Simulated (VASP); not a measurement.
All values below come from PBE GGA, VASP's PBE PAW potentials (set 64) (plane waves; VASP).

VASP ran on this input.

INCAR:
```
! general
SYSTEM =Ge62O
PREC   =Normal
ENCUT  =400   ! plane-wave cut-off (eV)
LREAL  =Auto   ! projection in real space or not
LASPH  =.True.
ISYM   =0

! electronic loop
EDIFF  =1E-5
NELM   =100
NELMIN =4
ALGO   =Fast   ! Davidson, then RMM-DIIS
LMAXMIX=4   ! l cut-off of mixed one-centre charges

! smearing
ISMEAR =0
SIGMA  =0.05   ! width (eV)

! functional
GGA    =PE

! ions
IBRION =2
NSW    =70   ! most ionic steps
ISIF   =2   ! forces and stress, cell fixed
EDIFFG =-0.03   ! ionic stop

! output
LWAVE  =.False.
LCHARG =.False.
```

POSCAR:
```
Ge62O
1
   11.5673955216     0.0000000000     0.0000000000
    0.0000000000    11.5673955216    -0.0000000000
   -0.0000000000    -0.0000000000    11.5673955216
Ge O
62 1
Direct
  0.5000000000   0.0000000000   0.0000000000
  0.6250000000   0.1250000000   0.1250000000
  0.7500000000   0.2500000000   0.0000000000
  0.8750000000   0.3750000000   0.1250000000
  0.7500000000   0.0000000000   0.2500000000
  0.8750000000   0.1250000000   0.3750000000
  0.0000000000   0.0000000000   0.0000000000
  0.1250000000   0.1250000000   0.1250000000
  0.2500000000   0.2500000000   0.0000000000
  0.3750000000   0.3750000000   0.1250000000
  0.5000000000   0.5000000000   0.0000000000
  0.6250000000   0.6250000000   0.1250000000
  0.7500000000   0.7500000000   0.0000000000
  0.8750000000   0.8750000000   0.1250000000
  0.2500000000   0.0000000000   0.2500000000
  0.3750000000   0.1250000000   0.3750000000
  0.4959250000   0.2495270000   0.2472440000
  0.7511230000   0.4974840000   0.2469160000
  0.8750000000   0.6250000000   0.3750000000
  0.5000000000   0.0000000000   0.5000000000
  0.6250000000   0.1250000000   0.6250000000
  0.7497430000   0.2456600000   0.4961810000
  0.8750000000   0.3750000000   0.6250000000
  0.7500000000   0.0000000000   0.7500000000
  0.8750000000   0.1250000000   0.8750000000
  0.0000000000   0.5000000000   0.0000000000
  0.1250000000   0.6250000000   0.1250000000
  0.2500000000   0.7500000000   0.0000000000
  0.3750000000   0.8750000000   0.1250000000
  0.0000000000   0.2500000000   0.2500000000
  0.1250000000   0.3750000000   0.3750000000
  0.2500000000   0.5000000000   0.2500000000
  0.3750000000   0.6250000000   0.3750000000
  0.5000000000   0.7500000000   0.2500000000
  0.6250000000   0.8750000000   0.3750000000
  0.0000000000   0.0000000000   0.5000000000
  0.1250000000   0.1250000000   0.6250000000
  0.2500000000   0.2500000000   0.5000000000
  0.3750000000   0.3750000000   0.6250000000
  0.6250000000   0.6250000000   0.6250000000
  0.7500000000   0.7500000000   0.5000000000
  0.8750000000   0.8750000000   0.6250000000
  0.2500000000   0.0000000000   0.7500000000
  0.3750000000   0.1250000000   0.8750000000
  0.5000000000   0.2500000000   0.7500000000
  0.6250000000   0.3750000000   0.8750000000
  0.7500000000   0.5000000000   0.7500000000
  0.8750000000   0.6250000000   0.8750000000
  0.0000000000   0.7500000000   0.2500000000
  0.1250000000   0.8750000000   0.3750000000
  0.0000000000   0.5000000000   0.5000000000
  0.1250000000   0.6250000000   0.6250000000
  0.2500000000   0.7500000000   0.5000000000
  0.3750000000   0.8750000000   0.6250000000
  0.0000000000   0.2500000000   0.7500000000
  0.1250000000   0.3750000000   0.8750000000
  0.2500000000   0.5000000000   0.7500000000
  0.3750000000   0.6250000000   0.8750000000
  0.5000000000   0.7500000000   0.7500000000
  0.6250000000   0.8750000000   0.8750000000
  0.0000000000   0.7500000000   0.7500000000
  0.1250000000   0.8750000000   0.8750000000
  0.5009310000   0.4997520000   0.4987550000
```

File KPOINTS:
```
Automatic mesh
0
Gamma
1 1 1
0 0 0
```

POTCAR, in this order: Ge O (PBE.64 set). Program: vasp_gam.

What VASP printed:

File OSZICAR:
```
...
RMM:   3    -0.276312805270E+03   -0.77519E-03   -0.96700E-03   341   0.192E-01    0.757E-02
RMM:   4    -0.276312892331E+03   -0.87061E-04   -0.12357E-03   333   0.684E-02    0.265E-02
RMM:   5    -0.276312918657E+03   -0.26327E-04   -0.25520E-04   345   0.294E-02    0.115E-02
RMM:   6    -0.276312921717E+03   -0.30600E-05   -0.56774E-05   253   0.131E-02
   9 F= -.27631292E+03 E0= -.27629625E+03  d E =-.504204E-01
       N       E                     dE             d eps       ncg     rms          rms(c)
DAV:   1    -0.276320731384E+03   -0.78127E-02   -0.51017E+00   328   0.404E+00    0.575E-01
RMM:   2    -0.276338137570E+03   -0.17406E-01   -0.20012E-01   322   0.687E-01    0.208E-01
RMM:   3    -0.276339026840E+03   -0.88927E-03   -0.17982E-02   352   0.247E-01    0.125E-01
RMM:   4    -0.276339090650E+03   -0.63810E-04   -0.21468E-03   332   0.871E-02    0.676E-02
RMM:   5    -0.276339094983E+03   -0.43328E-05   -0.51060E-04   323   0.436E-02    0.128E-02
RMM:   6    -0.276339105426E+03   -0.10443E-04   -0.12111E-04   284   0.194E-02    0.878E-03
RMM:   7    -0.276339106128E+03   -0.70223E-06   -0.28557E-05   218   0.854E-03
  10 F= -.27633911E+03 E0= -.27632130E+03  d E =-.261844E-01
       N       E                     dE             d eps       ncg     rms          rms(c)
DAV:   1    -0.276326933844E+03    0.12172E-01   -0.64117E+00   328   0.453E+00    0.640E-01
RMM:   2    -0.276348790415E+03   -0.21857E-01   -0.25076E-01   323   0.770E-01    0.234E-01
RMM:   3    -0.276349925391E+03   -0.11350E-02   -0.22623E-02   352   0.277E-01    0.142E-01
RMM:   4    -0.276349986951E+03   -0.61559E-04   -0.27060E-03   329   0.987E-02    0.742E-02
RMM:   5    -0.276349995049E+03   -0.80979E-05   -0.63787E-04   323   0.488E-02    0.155E-02
RMM:   6    -0.276350008341E+03   -0.13292E-04   -0.15714E-04   308   0.221E-02    0.103E-02
RMM:   7    -0.276350009011E+03   -0.67066E-06   -0.39325E-05   229   0.990E-03
  11 F= -.27635001E+03 E0= -.27633101E+03  d E =-.370873E-01
       N       E                     dE             d eps       ncg     rms          rms(c)
DAV:   1    -0.276353616925E+03   -0.36086E-02   -0.42238E+00   328   0.382E+00    0.511E-01
RMM:   2    -0.276367513436E+03   -0.13897E-01   -0.15855E-01   322   0.638E-01    0.161E-01
RMM:   3    -0.276368675289E+03   -0.11619E-02   -0.15780E-02   350   0.237E-01    0.105E-01
RMM:   4    -0.276368761855E+03   -0.86566E-04   -0.18036E-03   327   0.847E-02    0.402E-02
RMM:   5    -0.276368794992E+03   -0.33137E-04   -0.38970E-04   343   0.377E-02    0.112E-02
RMM:   6    -0.276368801165E+03   -0.61732E-05   -0.86451E-05   265   0.161E-02
  12 F= -.27636880E+03 E0= -.27634902E+03  d E =-.187922E-01
       N       E                     dE             d eps       ncg     rms          rms(c)
DAV:   1    -0.276366911897E+03    0.18831E-02   -0.15499E+00   352   0.232E+00    0.304E-01
RMM:   2    -0.276371912340E+03   -0.50004E-02   -0.56931E-02   321   0.382E-01    0.962E-02
RMM:   3    -0.276372310767E+03   -0.39843E-03   -0.56264E-03   349   0.142E-01    0.626E-02
RMM:   4    -0.276372339814E+03   -0.29047E-04   -0.64516E-04   326   0.505E-02    0.212E-02
RMM:   5    -0.276372351424E+03   -0.11610E-04   -0.13106E-04   311   0.216E-02    0.674E-03
RMM:   6    -0.276372353165E+03   -0.17410E-05   -0.27473E-05   215   0.943E-03
  13 F= -.27637235E+03 E0= -.27635215E+03  d E =-.223442E-01
       N       E                     dE             d eps       ncg     rms          rms(c)
DAV:   1    -0.276379391649E+03   -0.70402E-02   -0.12415E+00   320   0.219E+00    0.293E-01
RMM:   2    -0.276384340518E+03   -0.49489E-02   -0.58468E-02   321   0.440E-01    0.121E-01
RMM:   3    -0.276385092387E+03   -0.75187E-03   -0.85919E-03   344   0.170E-01    0.707E-02
RMM:   4    -0.276385177395E+03   -0.85008E-04   -0.12494E-03   338   0.632E-02    0.419E-02
RMM:   5    -0.276385184210E+03   -0.68149E-05   -0.26459E-04   329   0.310E-02    0.101E-02
RMM:   6    -0.276385189409E+03   -0.51998E-05   -0.56867E-05   242   0.138E-02
  14 F= -.27638519E+03 E0= -.27636521E+03  d E =-.128362E-01
       N       E                     dE             d eps       ncg     rms          rms(c)
DAV:   1    -0.276385022820E+03    0.16139E-03   -0.63171E-01   336   0.156E+00    0.210E-01
RMM:   2    -0.276387572117E+03   -0.25493E-02   -0.30066E-02   321   0.315E-01    0.871E-02
RMM:   3    -0.276387953590E+03   -0.38147E-03   -0.43999E-03   344   0.122E-01    0.509E-02
RMM:   4    -0.276387995743E+03   -0.42153E-04   -0.63935E-04   338   0.452E-02    0.302E-02
RMM:   5    -0.276387998563E+03   -0.28198E-05   -0.13717E-04   321   0.222E-02    0.730E-03
RMM:   6    -0.276388000970E+03   -0.24072E-05   -0.28620E-05   215   0.989E-03
  15 F= -.27638800E+03 E0= -.27636821E+03  d E =-.156478E-01
       N       E                     dE             d eps       ncg     rms          rms(c)
DAV:   1    -0.276390441658E+03   -0.24431E-02   -0.10520E+00   328   0.188E+00    0.268E-01
RMM:   2    -0.276394693577E+03   -0.42519E-02   -0.50562E-02   320   0.402E-01    0.104E-01
RMM:   3    -0.276395637420E+03   -0.94384E-03   -0.90188E-03   343   0.166E-01    0.611E-02
RMM:   4    -0.276395742895E+03   -0.10547E-03   -0.13207E-03   329   0.633E-02    0.278E-02
RMM:   5    -0.276395763695E+03   -0.20800E-04   -0.25870E-04   337   0.283E-02    0.108E-02
RMM:   6    -0.276395766801E+03   -0.31059E-05   -0.49387E-05   229   0.118E-02
  16 F= -.27639577E+03 E0= -.27637529E+03  d E =-.776583E-02
       N       E                     dE             d eps       ncg     rms          rms(c)
DAV:   1    -0.276395786863E+03   -0.23168E-04   -0.43213E-03   360   0.121E-01    0.171E-02
RMM:   2    -0.276395804750E+03   -0.17887E-04   -0.21275E-04   320   0.261E-02    0.673E-03
RMM:   3    -0.276395808385E+03   -0.36355E-05   -0.36817E-05   227   0.108E-02    0.403E-03
RMM:   4    -0.276395808742E+03   -0.35676E-06   -0.62294E-06   185   0.419E-03
  17 F= -.27639581E+03 E0= -.27637529E+03  d E =-.780777E-02
       N       E                     dE             d eps       ncg     rms          rms(c)
DAV:   1    -0.276397106280E+03   -0.12979E-02   -0.40060E-01   328   0.118E+00    0.173E-01
RMM:   2    -0.276398845882E+03   -0.17396E-02   -0.21296E-02   320   0.262E-01    0.777E-02
RMM:   3    -0.276399167775E+03   -0.32189E-03   -0.35605E-03   343   0.105E-01    0.427E-02
RMM:   4    -0.276399202933E+03   -0.35158E-04   -0.53691E-04   337   0.403E-02    0.262E-02
RMM:   5    -0.276399208012E+03   -0.50790E-05   -0.12498E-04   326   0.201E-02    0.851E-03
RMM:   6    -0.276399210026E+03   -0.20141E-05   -0.24899E-05   209   0.903E-03
  18 F= -.27639921E+03 E0= -.27637788E+03  d E =-.340128E-02
       N       E                     dE             d eps       ncg     rms          rms(c)
DAV:   1    -0.276399213046E+03   -0.50341E-05   -0.13484E-03   368   0.685E-02    0.101E-02
RMM:   2    -0.276399218251E+03   -0.52052E-05   -0.65152E-05   278   0.145E-02    0.448E-03
RMM:   3    -0.276399219323E+03   -0.10718E-05   -0.10351E-05   182   0.581E-03    0.224E-03
RMM:   4    -0.276399219523E+03   -0.19958E-06   -0.96001E-07    96   0.209E-03
  19 F= -.27639922E+03 E0= -.27637794E+03  d E =-.341078E-02
       N       E                     dE             d eps       ncg     rms          rms(c)
DAV:   1    -0.276399685907E+03   -0.46658E-03   -0.12002E-01   320   0.659E-01    0.101E-01
RMM:   2    -0.276400273752E+03   -0.58784E-03   -0.67767E-03   320   0.150E-01    0.373E-02
RMM:   3    -0.276400380861E+03   -0.10711E-03   -0.11040E-03   341   0.590E-02    0.217E-02
RMM:   4    -0.276400389915E+03   -0.90543E-05   -0.16127E-04   326   0.219E-02    0.128E-02
RMM:   5    -0.276400390148E+03   -0.23311E-06   -0.32994E-05   223   0.105E-02
  20 F= -.27640039E+03 E0= -.27637923E+03  d E =-.117063E-02
```

**OUTCAR**
```
------------------------ aborting loop because EDIFF is reached ----------------------------------------
  FORCE on cell =-STRESS in cart. coord.  units (eV):
  Direction    XX          YY          ZZ          XY          YZ          ZX
  --------------------------------------------------------------------------------------
  Total        3.8389914      3.9224427      3.9200833     -2.0035046      2.0552842     -2.0113370
  in kB        3.9739369      4.0603216      4.0578793     -2.0739304      2.1275301     -2.0820381
  external PRESSURE =       4.0307126 kB  Pullay stress =       0.0000000 kB
  volume of cell :     1547.77
      direct lattice vectors                 reciprocal lattice vectors
    11.567395522  0.000000000  0.000000000     0.086449884  0.000000000  0.000000000
     0.000000000 11.567395522  0.000000000     0.000000000  0.086449884  0.000000000
     0.000000000  0.000000000 11.567395522     0.000000000  0.000000000  0.086449884
 POSITION                                       TOTAL-FORCE (eV/Angst)
 -----------------------------------------------------------------------------------
      5.75952     11.55689     11.55585        -0.001589      0.005332      0.004174
      7.24843      1.43239      1.43159         0.010616      0.004335      0.002130
      8.69885      2.86894     11.54523        -0.006481      0.007247      0.010967
     10.13151      4.32026      1.43565         0.005505     -0.015620     -0.006921
      8.69862     11.54572      2.86768        -0.006125      0.009013      0.009529
     10.13093      1.43607      4.31938         0.006544     -0.006919     -0.015811
      0.00181     11.56132     11.56054         0.010424     -0.009931     -0.006427
      1.48543      1.42615      1.42489        -0.001161     -0.009503     -0.006861
      2.92328      2.88268      0.00263         0.011665      0.010217     -0.000961
      4.40565      4.31108      1.48825        -0.003932      0.010537     -0.001488
      5.77533      5.78995      0.01457        -0.000023      0.000565      0.003384
      7.25352      7.16001      1.48831        -0.006764      0.000421     -0.000787
      8.68264      8.64148      0.00342        -0.006164     -0.005782     -0.001484
     10.13955     10.07889      1.42652         0.003428     -0.003019     -0.008302
      2.92308      0.00356      2.88178         0.010085     -0.002788      0.010540
      4.40549      1.48839      4.31037        -0.000482      0.000784      0.009875
      5.95280      2.95865      2.95797         0.000438      0.007374      0.008566
      8.60124      5.61004      2.96235        -0.009424      0.006679      0.007821
     10.07490      7.15942      4.31007         0.000451      0.000694      0.007440
      5.77562      0.01469      5.78925        -0.001233      0.004794     -0.002965
      7.25321      1.48869      7.15896        -0.004651      0.000308      0.003640
      8.60101      2.96282      5.60946        -0.007821      0.008406      0.007790
     10.07478      4.31079      7.15920        -0.002211      0.007898     -0.003740
      8.68273      0.00425      8.64099        -0.008645     -0.001594     -0.004761
     10.13951      1.42708     10.07867         0.001497     -0.006932     -0.004067
      0.00915      5.80673     11.55711        -0.005251     -0.005488      0.002924
      1.50580      7.18143      1.49742        -0.001012      0.006787      0.003763
      2.87525      8.68983      0.03839        -0.003872      0.005466      0.005995
      4.38379     10.06045      1.49675        -0.007222      0.003578     -0.002672
      0.02184      2.86840      2.86805        -0.016288      0.006675      0.006641
      1.44068      4.31897      4.31903         0.000754      0.003248      0.003567
      2.97654      5.75353      2.99895         0.007683      0.001823     -0.000130
      4.46360      7.10470      4.58152        -0.006383      0.005097     -0.009106
      5.81287      8.59076      2.99733        -0.001117     -0.003854      0.004256
      7.24608     10.12728      4.31823         0.002163     -0.007102     -0.000328
      0.00895     11.55803      5.80623        -0.005679      0.004601     -0.003828
      1.50571      1.49836      7.18095        -0.002845      0.002260      0.007885
      2.97711      2.99915      5.75343         0.007854      0.000523      0.000788
      4.46406      4.58207      7.10405        -0.007517     -0.007798      0.004304
      6.98488      7.10586      7.10494         0.006412      0.005293      0.004709
      8.56629      8.59087      5.75232         0.001562     -0.004577      0.001091
     10.06839     10.06057      7.18119        -0.002610      0.000600      0.002998
      2.87476      0.03877      8.68949        -0.005739      0.006111      0.004155
      4.38341      1.49748     10.05923        -0.006227     -0.003179      0.005664
      5.81296      2.99798      8.59013        -0.001731      0.001937     -0.004342
      7.24538      4.31900     10.12720         0.002875     -0.001248     -0.008436
      8.56556      5.75283      8.59001        -0.000499      0.001353     -0.005318
     10.06787      7.18103     10.05959        -0.001239      0.005315      0.003029
     11.56229      8.64146      2.88284         0.001373     -0.007206      0.010480
      1.46762     10.09826      4.33536         0.001172     -0.003043     -0.002260
     11.54894      5.78886      5.78832        -0.003172     -0.006381     -0.005417
      1.42112      7.24741      7.24690         0.006665     -0.003512     -0.004428
      2.89252      8.67235      5.82353         0.006165     -0.007299      0.002623
      4.31565     10.14361      7.24826         0.010394     -0.007164     -0.007734
     11.56146      2.88343      8.64095         0.007024      0.011294     -0.007840
      1.46811      4.33597     10.09735        -0.003079     -0.003258     -0.003016
      2.89278      5.82418      8.67146         0.007948      0.001527     -0.006435
      4.31609      7.24886     10.14278         0.007770     -0.010008     -0.005213
      5.74117      8.67405      8.67348        -0.002925     -0.006787     -0.008927
      7.23070     10.09826     10.09769         0.006498     -0.001230     -0.002619
     11.52674      8.68929      8.68915        -0.007450     -0.001109     -0.001189
      1.44957     10.11386     10.11393         0.011496     -0.001863     -0.004196
      5.42557      6.14707      6.14560         0.002102     -0.003899     -0.002720
 -----------------------------------------------------------------------------------
    total drift:                               -0.010617      0.000546     -0.000195
  FREE ENERGIE OF THE ION-ELECTRON SYSTEM (eV)
  ---------------------------------------------------
  free  energy   TOTEN  =      -276.4003901482 eV

  energy  without entropy=     -276.3580732994  energy(sigma->0) =     -276.37923172

 reached required accuracy - stopping structural energy minimisation
```
(Selected blocks of OUTCAR.)

**CONTCAR**
```
Ge62O
   1.00000000000000
    11.5673955216000000    0.0000000000000000    0.0000000000000000
     0.0000000000000000   11.5673955216000000    0.0000000000000000
     0.0000000000000000    0.0000000000000000   11.5673955216000000
  Ge              O
    62     1
Direct
     0.4979101575716622    0.9990914055801131    0.9990017589844642
     0.6266257650060026    0.1238302876061033    0.1237611462217888
     0.7520148699332220    0.2480194119701057    0.9980841830311455
     0.8758677731112945    0.3734863171719272    0.1241121242830635
     0.7519948130533368    0.9981257587994674    0.2479106704924756
     0.8758179235914234    0.1241481375712794    0.3734103127581410
     0.0001565459649247    0.9994746424565686    0.9994074038207306
     0.1284156491372573    0.1232901154015242    0.1231813717443429
     0.2527169664297709    0.2492072481765336    0.0002272048175883
     0.3808680731884982    0.3726925720654566    0.1286591873279541
     0.4992762784484424    0.5005408520941702    0.0012595539315927
     0.6270662436186802    0.6189823646967823    0.1286645991972276
     0.7506135483325844    0.7470550322377245    0.0002957778227512
     0.8765628839482426    0.8713186923046781    0.1233226923591077
     0.2526998012296954    0.0003081039107677    0.2491293440860506
     0.3808536797563508    0.1286714170209246    0.3726310813129337
     0.5146188086501402    0.2557749371252686    0.2557158766837891
     0.7435757934293963    0.4849869646921244    0.2560945919187918
     0.8709742189900231    0.6189311830057977    0.3726051791452775
     0.4993012524676742    0.0012703375639441    0.5004804195635496
     0.6270391116857668    0.1286970301756155    0.6188910178634555
     0.7435561438833379    0.2561356822772253    0.4849368261442205
     0.8709636097135982    0.3726673374309937    0.6189122809532430
     0.7506210831599691    0.0003671727492642    0.7470128072694550
     0.8765597491644483    0.1233708798717499    0.8712996111635233
     0.0007914008128345    0.5019910454695852    0.9991110341183339
     0.1301762933569161    0.6208340358155319    0.1294521871375176
     0.2485649909080140    0.7512349098567139    0.0033184459180889
     0.3789778500054338    0.8697249813005353    0.1293937373347869
     0.0018879013789409    0.2479725908917943    0.2479429108312719
     0.1245466683829697    0.3733748777695767    0.3733799401320262
     0.2573214350526778    0.4973920417938140    0.2592586035305816
     0.3858779654186266    0.6142002817290054    0.3960719536557663
     0.5025220796603953    0.7426700759547190    0.2591186443961415
     0.6264225516989012    0.8755025928508092    0.3733106789590960
     0.0007735487426569    0.9991901175203247    0.5019476536723723
     0.1301684491408326    0.1295328812115394    0.6207924145917596
     0.2573709003661420    0.2592762514378166    0.4973833718222553
     0.3859174156396283    0.3961191081630788    0.6141442766560350
     0.6038418591984919    0.6143005527391784    0.6142216517596851
     0.7405543800063493    0.7426794144974607    0.4972875040097289
     0.8704111541761335    0.8697352629086013    0.6208128302441689
     0.2485223676046436    0.0033520871116482    0.7512049863335327
     0.3789452460731720    0.1294571659386328    0.8696192291821530
     0.5025299492933341    0.2591753532101774    0.7426154856221712
     0.6263624621031005    0.3733772904757431    0.8754952770427855
     0.7404915310625610    0.4973311504898663    0.7426057408011340
     0.8703662824717712    0.6207996292064418    0.8696500435621771
     0.9995589534271946    0.7470534196976334    0.2492214641860855
     0.1268756950348728    0.8729937939748178    0.3747910857624096
     0.9984045156976346    0.5004459042610190    0.5003994731717275
     0.1228557458118519    0.6265376522835923    0.6264940293670168
     0.2500580092807376    0.7497238072411267    0.5034433690457630
     0.3730871474961982    0.8769141319489899    0.6266112558713466
     0.9994866098969087    0.2492722329865032    0.7470095476502034
     0.1269175219319092    0.3748443855218568    0.8729146255018564
     0.2500801941406115    0.5035000829345551    0.7496469041314481
     0.3731255338733049    0.6266631080451922    0.8768421789621379
     0.4963235653248574    0.7498706219922160    0.7498216071540401
     0.6250928413671302    0.8729935608357656    0.8729439256515665
     0.9964850627401689    0.7511877044697396    0.7511763926252629
     0.1253151670134713    0.8743418830105197    0.8743482971203270
     0.4690400109428817    0.5314131284977704    0.5312862195885815
```

At this cut-off the stress carries a Pulay error, which pulls relaxed volumes low. The supercell is sampled at Γ alone, which is coarse: total energies, pressure and levels can be off, energies of defects by several tenths of an eV.

The cell is a supercell with a defect, built from Ge (diamond): O_Ge-vac_Ge. The run is not spin-polarised, so no state with unpaired spins was tried.
